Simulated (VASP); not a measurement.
Computed with HSE06 screened hybrid, VASP's PBE PAW potentials (set 64) (plane waves; VASP).

VASP ran on this input.

**KPOINTS**
```
Automatic mesh
0
Gamma
1 1 1
0 0 0
```

INCAR:
```
SYSTEM = Sn24O48
PREC = Normal
ENCUT = 400
EDIFF = 1E-5
NELM = 50
ALGO = Normal
LREAL = Auto
LASPH = .TRUE.
ISMEAR = 0
SIGMA = 0.05
GGA = PE
LMAXMIX = 4
LWAVE = .FALSE.
LCHARG = .FALSE.
NELMIN = 4
SYMPREC = 1E-4
HFSCREEN = 0.2
AEXX = 0.25
LHFCALC = .TRUE.
PRECFOCK = Fast
ISYM = 3
ISIF = 0
LVHAR = .TRUE.
```

### POSCAR
```
Sn24O48
1
    9.6469147714     0.0000000000     0.0000000000
    0.0000000000     9.6469147714     0.0000000000
    0.0000000000     0.0000000000     9.7206010372
Sn O
24 48
Direct
  0.2500000000   0.2500000000   0.1666670000
  0.0000000000   0.0000000000   0.0000000000
  0.2500000000   0.2500000000   0.5000000000
  0.0000000000   0.0000000000   0.3333330000
  0.2500000000   0.2500000000   0.8333330000
  0.0000000000   0.0000000000   0.6666670000
  0.2500000000   0.7500000000   0.1666670000
  1.0000000000   0.5000000000   1.0000000000
  0.2500000000   0.7500000000   0.5000000000
  1.0000000000   0.5000000000   0.3333330000
  0.2500000000   0.7500000000   0.8333330000
  1.0000000000   0.5000000000   0.6666670000
  0.7500000000   0.2500000000   0.1666670000
  0.5000000000   0.0000000000   1.0000000000
  0.7500000000   0.2500000000   0.5000000000
  0.5000000000   0.0000000000   0.3333330000
  0.7500000000   0.2500000000   0.8333330000
  0.5000000000   0.0000000000   0.6666670000
  0.7500000000   0.7500000000   0.1666670000
  0.5000000000   0.5000000000   1.0000000000
  0.7500000000   0.7500000000   0.5000000000
  0.5000000000   0.5000000000   0.3333330000
  0.7500000000   0.7500000000   0.8333330000
  0.5000000000   0.5000000000   0.6666670000
  0.0967217542   0.4032782458   0.1666670000
  0.4032782458   0.0967217542   0.1666670000
  0.3467217542   0.3467217542   1.0000000000
  0.1532782458   0.1532782458   1.0000000000
  0.0967217542   0.4032782458   0.5000000000
  0.4032782458   0.0967217542   0.5000000000
  0.3467217542   0.3467217542   0.3333330000
  0.1532782458   0.1532782458   0.3333330000
  0.0967217542   0.4032782458   0.8333330000
  0.4032782458   0.0967217542   0.8333330000
  0.3467217542   0.3467217542   0.6666670000
  0.1532782458   0.1532782458   0.6666670000
  0.0967217542   0.9032782458   0.1666670000
  0.4032782458   0.5967217542   0.1666670000
  0.3467217542   0.8467217542   1.0000000000
  0.1532782458   0.6532782458   0.0000000000
  0.0967217542   0.9032782458   0.5000000000
  0.4032782458   0.5967217542   0.5000000000
  0.3467217542   0.8467217542   0.3333330000
  0.1532782458   0.6532782458   0.3333330000
  0.0967217542   0.9032782458   0.8333330000
  0.4032782458   0.5967217542   0.8333330000
  0.3467217542   0.8467217542   0.6666670000
  0.1532782458   0.6532782458   0.6666670000
  0.5967217542   0.4032782458   0.1666670000
  0.9032782458   0.0967217542   0.1666670000
  0.8467217542   0.3467217542   1.0000000000
  0.6532782458   0.1532782458   1.0000000000
  0.5967217542   0.4032782458   0.5000000000
  0.9032782458   0.0967217542   0.5000000000
  0.8467217542   0.3467217542   0.3333330000
  0.6532782458   0.1532782458   0.3333330000
  0.5967217542   0.4032782458   0.8333330000
  0.9032782458   0.0967217542   0.8333330000
  0.8467217542   0.3467217542   0.6666670000
  0.6532782458   0.1532782458   0.6666670000
  0.5967217542   0.9032782458   0.1666670000
  0.9032782458   0.5967217542   0.1666670000
  0.8467217542   0.8467217542   0.0000000000
  0.6532782458   0.6532782458   0.0000000000
  0.5967217542   0.9032782458   0.5000000000
  0.9032782458   0.5967217542   0.5000000000
  0.8467217542   0.8467217542   0.3333330000
  0.6532782458   0.6532782458   0.3333330000
  0.5967217542   0.9032782458   0.8333330000
  0.9032782458   0.5967217542   0.8333330000
  0.8467217542   0.8467217542   0.6666670000
  0.6532782458   0.6532782458   0.6666670000
```

POTCAR, in this order: Sn O (PBE.64 set). Program: vasp_gam. Read from the step before: WAVECAR.

What VASP printed:

**OSZICAR**
```
       N       E                     dE             d eps       ncg     rms          rms(c)
DAV:   1    -0.570932652344E+03   -0.57093E+03   -0.15242E+01   472   0.970E+00    0.456E+00
DAV:   2    -0.571053449130E+03   -0.12080E+00   -0.64982E-01   512   0.153E+00    0.306E+00
DAV:   3    -0.570964698632E+03    0.88750E-01   -0.85077E-02   520   0.510E-01    0.178E+00
DAV:   4    -0.570943767356E+03    0.20931E-01   -0.23324E-02   520   0.253E-01    0.103E+00
DAV:   5    -0.570936118615E+03    0.76487E-02   -0.40791E-03   496   0.147E-01    0.569E-01
DAV:   6    -0.570933490774E+03    0.26278E-02   -0.17552E-03   512   0.103E-01    0.306E-01
DAV:   7    -0.570932652198E+03    0.83858E-03   -0.45306E-04   504   0.524E-02    0.169E-01
DAV:   8    -0.570932375104E+03    0.27709E-03   -0.13016E-04   520   0.260E-02    0.955E-02
DAV:   9    -0.570932289193E+03    0.85911E-04   -0.41843E-05   392   0.147E-02    0.548E-02
DAV:  10    -0.570932264325E+03    0.24868E-04   -0.14177E-05   312   0.986E-03    0.312E-02
DAV:  11    -0.570932258396E+03    0.59294E-05   -0.58600E-06   256   0.605E-03
   1 F= -.57093226E+03 E0= -.57093226E+03  d E =-.256333E-19
```

**OUTCAR**
```
------------------------ aborting loop because EDIFF is reached ----------------------------------------
  volume of cell :      904.63
      direct lattice vectors                 reciprocal lattice vectors
     9.646914771  0.000000000  0.000000000     0.103660084  0.000000000  0.000000000
     0.000000000  9.646914771  0.000000000     0.000000000  0.103660084  0.000000000
     0.000000000  0.000000000  9.720601037     0.000000000  0.000000000  0.102874297
 POSITION                                       TOTAL-FORCE (eV/Angst)
 -----------------------------------------------------------------------------------
      2.41173      2.41173      1.62010         0.000000      0.000000     -0.000000
      0.00000      0.00000      0.00000         0.000000      0.000000      0.000000
      2.41173      2.41173      4.86030         0.000000      0.000000      0.000000
      0.00000      0.00000      3.24020         0.000000      0.000000      0.000000
      2.41173      2.41173      8.10050         0.000000      0.000000      0.000000
      0.00000      0.00000      6.48040         0.000000      0.000000      0.000000
      2.41173      7.23519      1.62010         0.000000      0.000000      0.000000
      0.00000      4.82346      0.00000         0.000000      0.000000      0.000000
      2.41173      7.23519      4.86030         0.000000      0.000000     -0.000000
      0.00000      4.82346      3.24020         0.000000      0.000000     -0.000000
      2.41173      7.23519      8.10050         0.000000      0.000000     -0.000000
      0.00000      4.82346      6.48040         0.000000      0.000000     -0.000000
      7.23519      2.41173      1.62010         0.000000      0.000000     -0.000000
      4.82346      0.00000      0.00000         0.000000      0.000000      0.000000
      7.23519      2.41173      4.86030         0.000000      0.000000      0.000000
      4.82346      0.00000      3.24020         0.000000      0.000000      0.000000
      7.23519      2.41173      8.10050         0.000000      0.000000      0.000000
      4.82346      0.00000      6.48040         0.000000      0.000000      0.000000
      7.23519      7.23519      1.62010         0.000000      0.000000      0.000000
      4.82346      4.82346      0.00000         0.000000      0.000000      0.000000
      7.23519      7.23519      4.86030         0.000000      0.000000      0.000000
      4.82346      4.82346      3.24020         0.000000      0.000000     -0.000000
      7.23519      7.23519      8.10050         0.000000      0.000000      0.000000
      4.82346      4.82346      6.48040         0.000000      0.000000      0.000000
      0.93307      3.89039      1.62010        -0.077457      0.077457      0.000000
      3.89039      0.93307      1.62010         0.077457     -0.077457     -0.000000
      3.34480      3.34480      0.00000        -0.077457     -0.077457     -0.000000
      1.47866      1.47866      0.00000         0.077457      0.077457      0.000000
      0.93307      3.89039      4.86030        -0.077457      0.077457     -0.000000
      3.89039      0.93307      4.86030         0.077457     -0.077457     -0.000000
      3.34480      3.34480      3.24020        -0.077457     -0.077457      0.000000
      1.47866      1.47866      3.24020         0.077457      0.077457      0.000000
      0.93307      3.89039      8.10050        -0.077457      0.077457     -0.000000
      3.89039      0.93307      8.10050         0.077457     -0.077457     -0.000000
      3.34480      3.34480      6.48040        -0.077457     -0.077457     -0.000000
      1.47866      1.47866      6.48040         0.077457      0.077457      0.000000
      0.93307      8.71385      1.62010        -0.077457      0.077457      0.000000
      3.89039      5.75652      1.62010         0.077457     -0.077457      0.000000
      3.34480      8.16825      0.00000        -0.077457     -0.077457     -0.000000
      1.47866      6.30212      0.00000         0.077457      0.077457     -0.000000
      0.93307      8.71385      4.86030        -0.077457      0.077457      0.000000
      3.89039      5.75652      4.86030         0.077457     -0.077457      0.000000
      3.34480      8.16825      3.24020        -0.077457     -0.077457     -0.000000
      1.47866      6.30212      3.24020         0.077457      0.077457     -0.000000
      0.93307      8.71385      8.10050        -0.077457      0.077457      0.000000
      3.89039      5.75652      8.10050         0.077457     -0.077457     -0.000000
      3.34480      8.16825      6.48040        -0.077457     -0.077457      0.000000
      1.47866      6.30212      6.48040         0.077457      0.077457      0.000000
      5.75652      3.89039      1.62010        -0.077457      0.077457      0.000000
      8.71385      0.93307      1.62010         0.077457     -0.077457     -0.000000
      8.16825      3.34480      0.00000        -0.077457     -0.077457     -0.000000
      6.30212      1.47866      0.00000         0.077457      0.077457     -0.000000
      5.75652      3.89039      4.86030        -0.077457      0.077457     -0.000000
      8.71385      0.93307      4.86030         0.077457     -0.077457     -0.000000
      8.16825      3.34480      3.24020        -0.077457     -0.077457     -0.000000
      6.30212      1.47866      3.24020         0.077457      0.077457     -0.000000
      5.75652      3.89039      8.10050        -0.077457      0.077457      0.000000
      8.71385      0.93307      8.10050         0.077457     -0.077457     -0.000000
      8.16825      3.34480      6.48040        -0.077457     -0.077457      0.000000
      6.30212      1.47866      6.48040         0.077457      0.077457      0.000000
      5.75652      8.71385      1.62010        -0.077457      0.077457     -0.000000
      8.71385      5.75652      1.62010         0.077457     -0.077457     -0.000000
      8.16825      8.16825      0.00000        -0.077457     -0.077457      0.000000
      6.30212      6.30212      0.00000         0.077457      0.077457      0.000000
      5.75652      8.71385      4.86030        -0.077457      0.077457     -0.000000
      8.71385      5.75652      4.86030         0.077457     -0.077457     -0.000000
      8.16825      8.16825      3.24020        -0.077457     -0.077457     -0.000000
      6.30212      6.30212      3.24020         0.077457      0.077457     -0.000000
      5.75652      8.71385      8.10050        -0.077457      0.077457      0.000000
      8.71385      5.75652      8.10050         0.077457     -0.077457      0.000000
      8.16825      8.16825      6.48040        -0.077457     -0.077457      0.000000
      6.30212      6.30212      6.48040         0.077457      0.077457     -0.000000
 -----------------------------------------------------------------------------------
    total drift:                                0.000017      0.000035      0.000000
  FREE ENERGIE OF THE ION-ELECTRON SYSTEM (eV)
  ---------------------------------------------------
  free  energy   TOTEN  =      -570.9322583958 eV

  energy  without entropy=     -570.9322583958  energy(sigma->0) =     -570.93225840

  exchange ACFDT corr.  =         0.00000000  see jH, gK, PRB 81, 115126
```
(Selected blocks of OUTCAR.)

The supercell is sampled at Γ alone, which is coarse: total energies, pressure and levels can be off, energies of defects by several tenths of an eV.

The cell is a 2×2×3 supercell of rutile SnO2 (cassiterite), the stable phase at ambient conditions. The cell's shape comes from a PBE relaxation.
